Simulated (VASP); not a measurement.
# PtSe2 in VASP: settings compared

PtSe2 is run at these levels: PBE, HSE06; tasks: single point.

Program: VASP 6.6.1. These are calculated values, not measurements. Logs are shortened: lines on timing, memory, paths and dates and some standing lists are left out, and cuts for length are marked.

**1. The cell of the first run**

The cell holds a slab with vacuum, 3 atoms: a = 3.750 Å, b = 3.750 Å, c = 28.400 Å, α = 90.00°, β = 90.00°, γ = 120.00°.

**2. Single point, PBE**

The input, INCAR:

```
SYSTEM = PtSe2
ALGO = Normal
DIPOL = 0.5 0.5 0.500
EDIFF = 1E-7
ENCUT = 520
GGA = PE
IDIPOL = 3
ISIF = 2
ISMEAR = 0
LASPH = .TRUE.
LCHARG = .FALSE.
LDIPOL = .TRUE.
LREAL = .FALSE.
LUSENCCL = .FALSE.
LWAVE = .FALSE.
NBANDS = 18
NELM = 60
PREC = Accurate
SIGMA = 0.01
```

The input, KPOINTS:

```
k-points
0
G
  6 6 1
  0 0 0
```

The input, POSCAR:

```
PtSe2
1.0
    3.7504907858      0.0000000000      0.0000000000
   -1.8752453929      3.2480202972      0.0000000000
    0.0000000000      0.0000000000     28.4000000000
Pt Se
1 2
Direct
    0.0000000000      0.0000000000      0.5000000000
    0.3333333333      0.6666666667      0.5459659458
    0.6666666667      0.3333333333      0.4540340542
```

Potentials or basis: VASP PAW PBE potentials, release 64 (Pt, Se).

Launch:

```bash
$ cat potpaw_PBE.64/Pt/POTCAR potpaw_PBE.64/Se/POTCAR > POTCAR
$ mpirun -np 1 vasp_std > vasp.out
```

OUTCAR:

```text
SYSTEM = PtSe2
   EDIFF = 1E-7
   ENCUT = 520
   GGA = PE
   ISIF = 2
   ISMEAR = 0
   LASPH = .TRUE.
   LREAL = .FALSE.
   NELM = 60
   PREC = Accurate

 ion  position               nearest neighbor table
   1  0.000  0.000  0.500-   2 2.53   3 2.53   3 2.53   2 2.53   3 2.53   2 2.53
   2  0.333  0.667  0.546-   1 2.53   1 2.53   1 2.53
   3  0.667  0.333  0.454-   1 2.53   1 2.53   1 2.53

  LATTYP: Found a hexagonal cell.
 ALAT       =     3.7504907858
 C/A-ratio  =     7.5723422938

  Lattice vectors:

 A1 = (   3.7504907858,   0.0000000000,   0.0000000000)
 A2 = (  -1.8752453929,   3.2480202972,   0.0000000000)
 A3 = (   0.0000000000,   0.0000000000,  28.4000000000)

Analysis of symmetry for initial positions (statically):
=====================================================================
 Subroutine PRICEL returns:
 Original cell was already a primitive cell.

 Routine SETGRP: Setting up the symmetry group for a
 hexagonal supercell.

 Subroutine GETGRP returns: Found 12 space group operations
 (whereof 12 operations were pure point group operations)
 out of a pool of 24 trial point group operations.

The static configuration has the point symmetry D_3d.

Analysis of symmetry for dynamics (positions and initial velocities):
=====================================================================
 Subroutine PRICEL returns:
 Original cell was already a primitive cell.

 Routine SETGRP: Setting up the symmetry group for a
 hexagonal supercell.

 Subroutine GETGRP returns: Found 12 space group operations
 (whereof 12 operations were pure point group operations)
 out of a pool of 24 trial point group operations.

The dynamic configuration has the point symmetry D_3d.

 Subroutine INISYM returns: Found 12 space group operations
 (whereof 12 operations are pure point group operations),
 and found     1 'primitive' translations

----------------------------------------------------------------------------------------

                                     Primitive cell

  volume of cell :     345.9594

  direct lattice vectors                    reciprocal lattice vectors
     3.750490786  0.000000000  0.000000000     0.266631771  0.153939925 -0.000000000
    -1.875245393  3.248020297  0.000000000     0.000000000  0.307879849  0.000000000
     0.000000000  0.000000000 28.400000000     0.000000000 -0.000000000  0.035211268

  length of vectors
     3.750490786  3.750490786 28.400000000     0.307879849  0.307879849  0.035211268

  position of ions in fractional coordinates (direct lattice)
     0.000000000  0.000000000  0.500000000
     0.333333333  0.666666667  0.545965946
     0.666666667  0.333333333  0.454034054

  ion indices of the primitive-cell ions
   primitive index   ion index
                 1           1
                 2           2
                 3           3

----------------------------------------------------------------------------------------

 KPOINTS: k-points

Automatic generation of k-mesh.
 Grid dimensions read from file:
 generate k-points for:    6    6    1

 Generating k-lattice:

  Cartesian coordinates                     Fractional coordinates (reciprocal lattice)
     0.044438628  0.025656654 -0.000000000     0.166666667  0.000000000  0.000000000
     0.000000000  0.051313308  0.000000000     0.000000000  0.166666667  0.000000000
     0.000000000 -0.000000000  0.035211268     0.000000000  0.000000000  1.000000000

  Length of vectors
     0.051313308  0.051313308  0.035211268

  Shift w.r.t. Gamma in fractional coordinates (k-lattice)
     0.000000000  0.000000000  0.000000000

 Subroutine IBZKPT returns following result:
 ===========================================

 Found      7 irreducible k-points:

 Following reciprocal coordinates:
            Coordinates               Weight
  0.000000  0.000000  0.000000      1.000000
  0.166667  0.000000  0.000000      6.000000
  0.333333  0.000000  0.000000      6.000000
  0.500000  0.000000  0.000000      3.000000
  0.166667  0.166667  0.000000      6.000000
  0.333333  0.166667  0.000000     12.000000
  0.333333  0.333333  0.000000      2.000000
   k-points           NKPTS =      7   k-points in BZ     NKDIM =      7   number of bands    NBANDS=     18
   number of dos      NEDOS =    301   number of ions     NIONS =      3
   total plane-waves  NPLWV = 169344
   dimension x,y,z NGX =    28 NGY =   28 NGZ =  216
   dimension x,y,z NGXF=    56 NGYF=   56 NGZF=  432
   ions per type =               1   2
   NGX,Y,Z   is equivalent  to a cutoff of  12.41, 12.41, 12.64 a.u.
   NGXF,Y,Z  is equivalent  to a cutoff of  24.82, 24.82, 25.29 a.u.
 SYSTEM =  PtSe2
   PREC   = accura    normal or accurate (medium, high low for compatibility)
   ISTART =      0    job   : 0-new  1-cont  2-samecut
   ICHARG =      2    charge: 1-file 2-atom 10-const
   ISPIN  =      1    spin polarized calculation?
   LNONCOLLINEAR =      F non collinear calculations
   LSORBIT =      F    spin-orbit coupling
   LASPH  =      T    aspherical Exc in radial PAW
   ENCUT  =  520.0 eV  38.22 Ry    6.18 a.u.   6.97  6.97 52.81*2*pi/ulx,y,z
   NELM   =     60;   NELMIN=  2; NELMDL= -5     # of ELM steps
   EDIFF  = 0.1E-06   stopping-criterion for ELM
   LREAL  =      F    real-space projection
   EDIFFG = 0.1E-05   stopping-criterion for IOM
   NSW    =      0    number of steps for IOM
   IBRION =     -1    ionic relax: 0-MD 1-quasi-New 2-CG
   NFREE  =      0    steps in history (QN), initial steepest desc. (CG)
   ISIF   =      2    stress and relaxation
   ISYM   =      2    0-nonsym 1-usesym 2-fastsym
   POTIM  = 0.5000    time-step for ionic-motion
   TEBEG  =    0.0;   TEEND  =   0.0 temperature during run
   PSTRESS=    0.0 pullay stress
   NELECT =      22.0000    total number of electrons
   NUPDOWN=      -1.0000    fix difference up-down
   EMIN   =  10.00;   EMAX   =-10.00  energy-range for DOS
   EFERMI =   0.00;   METHOD = LEGACY
   ISMEAR =     0;   SIGMA  =   0.01  broadening in eV -4-tet -1-fermi 0-gaus
   EFERMI_NEDOS =   21; number of points for ismear=-14 and -15
   IALGO  =     38    algorithm
   IMIX   =      4    mixing-type and parameters
     AMIX     =   0.40;   BMIX     =  1.00
     AMIX_MAG =   1.60;   BMIX_MAG =  1.00
  volume/ion in A,a.u.               =     115.32       778.22
  Fermi-wavevector in a.u.,A,eV,Ry     =   0.653442  1.234827  5.809511  0.426987
  Thomas-Fermi vector in A             =   1.723684
   LORBIT       =      0    0 simple, 1 ext, 2 COOP (PROOUT), +10 PAW based schemes
   GGA     = PE    functional components
   LHFCALC =     F    Hartree Fock is set to
   AEXX    =    0.0000 exact exchange contribution
   IVDW    =     0    specifies the selected vdW correction
   LEPSILON=     F    determine dielectric tensor
   LRPA    =     F    only Hartree local field effects (RPA)
 non-spin polarized calculation
 Gauss-broadening in eV      SIGMA  =   0.01
  energy-cutoff  :      520.00
  volume of cell :      345.96
 maximum number of plane-waves:      9358
 NGX is ok and might be reduce to    28
   NGX = 13   NGY = 13   NGZ =105

 number of electron      21.9999997 magnetization

 dipolmoment           0.000000      0.000000      0.000000 electrons x Angstroem

 Free energy of the ion-electron system (eV)
  ---------------------------------------------------
  ext. energy  EPLUGINS =         0.00000000
  ---------------------------------------------------
  free energy    TOTEN  =       -14.29576485 eV

  energy without entropy =      -14.29576485  energy(sigma->0) =      -14.29576485

 E-fermi :  -3.6859     XC(G=0):  -2.3518

 val. band max:       -3.7926435315   @ k =   0.0000   0.0000   0.0000
 cond. band min:      -2.1289401398   @ k =   0.1667   0.0000   0.0000
 fundamental gap:      1.6637033917
 Fermi energy:        -3.6859187238

 k-point     1 :       0.0000    0.0000    0.0000
  band No.  band energies     occupation
      1     -17.6896      2.00000
      2     -15.9145      2.00000
      3      -8.7954      2.00000
      4      -8.7954      2.00000
      5      -8.7393      2.00000
      6      -6.5579      2.00000
      7      -6.5579      2.00000
      8      -4.9659      2.00000
      9      -4.3273      2.00000
     10      -3.7926      2.00000
     11      -3.7926      2.00000
     12      -0.8376      0.00000
     13      -0.8376      0.00000
     14       0.7419      0.00000
     15       1.4919      0.00000
     16       1.8205      0.00000
     17       1.9665      0.00000
     18       2.3922      0.00000

 k-point     2 :       0.1667    0.0000    0.0000
  band No.  band energies     occupation
      1     -17.4102      2.00000
      2     -15.9390      2.00000
      3      -8.8092      2.00000
      4      -8.6306      2.00000
      5      -8.4697      2.00000
      6      -7.0332      2.00000
      7      -6.7258      2.00000
      8      -5.6816      2.00000
      9      -3.9769      2.00000
     10      -3.9158      2.00000
     11      -3.8670      2.00000
     12      -2.1289      0.00000
     13      -1.1441      0.00000
     14       1.5704      0.00000
     15       1.9050      0.00000
     16       2.3889      0.00000
     17       2.4801      0.00000
     18       2.7916      0.00000

 k-point     3 :       0.3333    0.0000    0.0000
  band No.  band energies     occupation
      1     -16.7377      2.00000
      2     -16.0062      2.00000
      3      -9.0540      2.00000
      4      -8.3758      2.00000
      5      -8.2506      2.00000
      6      -7.5129      2.00000
      7      -6.6716      2.00000
      8      -6.0053      2.00000
      9      -5.1044      2.00000
     10      -4.6293      2.00000
     11      -4.2999      2.00000
     12      -2.0041      0.00000
     13      -1.1850      0.00000
     14       1.2102      0.00000
     15       2.7254      0.00000
     16       2.9917      0.00000
     17       3.4319      0.00000
     18       3.6640      0.00000

 k-point     4 :       0.5000    0.0000    0.0000
  band No.  band energies     occupation
      1     -16.2641      2.00000
      2     -16.0996      2.00000
      3      -9.7560      2.00000
      4      -8.3311      2.00000
      5      -7.6110      2.00000
      6      -7.4491      2.00000
      7      -6.0483      2.00000
      8      -6.0214      2.00000
      9      -5.6970      2.00000
     10      -5.5858      2.00000
     11      -5.1132      2.00000
     12      -1.4091      0.00000
     13      -1.0737      0.00000
     14       0.9318      0.00000
     15       2.4391      0.00000
     16       3.8958      0.00000
     17       4.4170      0.00000
     18       4.9108      0.00000

 k-point     5 :       0.1667    0.1667    0.0000
  band No.  band energies     occupation
      1     -16.9286      2.00000
      2     -15.9832      2.00000
      3      -8.6786      2.00000
      4      -8.5615      2.00000
      5      -8.1981      2.00000
      6      -7.3928      2.00000
      7      -7.2633      2.00000
      8      -5.9795      2.00000
      9      -4.6152      2.00000
     10      -4.4609      2.00000
     11      -3.7955      2.00000
     12      -1.9942      0.00000
     13      -1.9602      0.00000
     14       2.4366      0.00000
     15       2.4825      0.00000
     16       2.5789      0.00000
     17       3.2257      0.00000
     18       3.4969      0.00000

 k-point     6 :       0.3333    0.1667    0.0000
  band No.  band energies     occupation
      1     -16.3175      2.00000
      2     -16.0535      2.00000
      3      -9.3156      2.00000
      4      -8.4785      2.00000
      5      -7.8798      2.00000
      6      -7.2575      2.00000
      7      -7.1598      2.00000
      8      -5.9697      2.00000
      9      -5.7753      2.00000
     10      -5.1248      2.00000
     11      -4.3835      2.00000
     12      -1.9641      0.00000
     13      -1.5216      0.00000
     14       1.7761      0.00000
     15       3.3564      0.00000
     16       3.8807      0.00000
     17       4.4237      0.00000
     18       4.7864      0.00000

 k-point     7 :       0.3333    0.3333    0.0000
  band No.  band energies     occupation
      1     -16.0810      2.00000
      2     -16.0810      2.00000
      3      -8.9605      2.00000
      4      -8.5428      2.00000
      5      -8.5428      2.00000
      6      -7.1447      2.00000
      7      -7.1447      2.00000
      8      -6.2457      2.00000
      9      -5.9354      2.00000
     10      -4.7282      2.00000
     11      -4.7282      2.00000
     12      -1.9741      0.00000
     13      -1.9740      0.00000
     14       2.3186      0.00000
     15       4.3910      0.00000
     16       4.3910      0.00000
     17       5.0002      0.00000
     18       5.1131      0.00000

------------------------ aborting loop because EDIFF is reached ----------------------------------------

 vacuum level on the upper side and lower side of the slab       (xc-potential included)        -0.007        -0.007

  FORCE on cell =-STRESS in cart. coord.  units (eV):
  Direction    XX          YY          ZZ          XY          YZ          ZX
  --------------------------------------------------------------------------------------
  -------------------------------------------------------------------------------------
  Total       -0.0206109     -0.0206109     -0.0129469      0.0000000     -0.0000000     -0.0000000
  in kB       -0.0954514     -0.0954514     -0.0599586      0.0000000     -0.0000000     -0.0000000
  external PRESSURE =      -0.0836205 kB  Pullay stress =       0.0000000 kB

 VOLUME and BASIS-vectors are now :
 -----------------------------------------------------------------------------
  energy-cutoff  :      520.00
  volume of cell :      345.96
      direct lattice vectors                 reciprocal lattice vectors
     3.750490786  0.000000000  0.000000000     0.266631771  0.153939925 -0.000000000
    -1.875245393  3.248020297  0.000000000     0.000000000  0.307879849  0.000000000
     0.000000000  0.000000000 28.400000000     0.000000000 -0.000000000  0.035211268

 POSITION                                       TOTAL-FORCE (eV/Angst)
 -----------------------------------------------------------------------------------
      0.00000      0.00000     14.20000         0.000000      0.000000      0.000000
     -0.00000      2.16535     15.50543         0.000000      0.000000      0.000341
      1.87525      1.08267     12.89457        -0.000000     -0.000000     -0.000341
 -----------------------------------------------------------------------------------
    total drift:                                0.000000     -0.000000      0.000000

  FREE ENERGIE OF THE ION-ELECTRON SYSTEM (eV)
  ---------------------------------------------------
  free  energy   TOTEN  =       -14.2957648478 eV

  energy  without entropy=      -14.2957648478  energy(sigma->0) =      -14.29576485

 vacuum level on the upper side and lower side of the slab         1.945         1.945
```

Wall time 19 s (1 × NVIDIA H100 80GB with 1 thread of AMD EPYC 7R13 (Zen 3), shared host); peak memory 1.4 GiB.

Results:

```yaml
Free_energy: -14.2958 eV
Band_gap_on_the_k_mesh: 1.66 eV (least direct gap 1.74 eV)
```

Levels at points of the mesh, in eV from the valence-band top:
```
           k point  band 8  band 9  band 10  band 11  band 12  band 13  band 14  band 15
(0.00, 0.00, 0.00)   -1.17   -0.53     0.00     0.00     2.96     2.96     4.53     5.28
(0.50, 0.00, 0.00)   -2.23   -1.90    -1.79    -1.32     2.38     2.72     4.72     6.23
```

Caveat: spin-orbit coupling is left out, which moves the levels of the heavy elements.

**3. Single point, HSE06**

POSCAR is that of step 2.

The input, INCAR.step1:

```
SYSTEM = PtSe2
PREC = Accurate
ENCUT = 520
EDIFF = 1E-5
ISMEAR = 0
SIGMA = 0.01
LREAL = .False.
LASPH = .True.
NELM = 60
ALGO = Normal
ISIF = 2
LWAVE = .True.
LCHARG = .False.
LDIPOL = .True.
IDIPOL = 3
DIPOL = 0.5 0.5 0.500
GGA = PE
NBANDS = 18
LUSENCCL = .False.
```

The input, INCAR.step2:

```
SYSTEM = PtSe2
PREC = Accurate
ENCUT = 520
EDIFF = 1E-7
ISMEAR = 0
SIGMA = 0.01
LREAL = .False.
LASPH = .True.
NELM = 60
ALGO = Normal
ISIF = 2
LWAVE = .False.
LCHARG = .False.
LDIPOL = .True.
IDIPOL = 3
DIPOL = 0.5 0.5 0.500
GGA = PE
LHFCALC = .True.
HFSCREEN = 0.2079
PRECFOCK = Normal
ISTART = 1
NBANDS = 18
LUSENCCL = .False.
```

The input, KPOINTS:

```
Automatic mesh
0
Gamma
  6 6 1
  0 0 0
```

Potentials or basis: VASP PAW PBE potentials, release 64 (Pt, Se).

Launch:

```bash
$ cat potpaw_PBE.64/Pt/POTCAR potpaw_PBE.64/Se/POTCAR > POTCAR
$ cp INCAR.step1 INCAR
$ mpirun -np 1 vasp_std > vasp.out
$ cp INCAR.step2 INCAR
$ mpirun -np 1 vasp_std > vasp.out
```

Wall time 76 s (1 × NVIDIA H100 80GB with 1 thread of AMD EPYC 7R13 (Zen 3), shared host); peak memory 1.4 GiB.

It converged, with:

```yaml
Free_energy: -17.2476 eV
Largest_force: 0.430 eV/Å
Band_gap_on_the_k_mesh: 2.21 eV (least direct gap 2.35 eV)
```

Forces on the atoms (eV/Å):
```
Pt   0.000  0.000  0.000
Se   0.000  0.000 -0.430
Se   0.000  0.000  0.430
```

Levels at points of the mesh, in eV from the valence-band top:
| k point | band 9 | band 10 | band 11 | band 12 | band 13 | band 14 |
| --- | --- | --- | --- | --- | --- | --- |
| (0.00, 0.00, 0.00) | -0.54 | 0.00 | 0.00 | 3.59 | 3.59 | 5.30 |
| (0.50, 0.00, 0.00) | -2.45 | -2.01 | -1.49 | 3.04 | 3.38 | 5.59 |

Caveat: the PAW data sets were made with another functional, which shifts forces and pressure a little; spin-orbit coupling is left out, which moves the levels of the heavy elements.
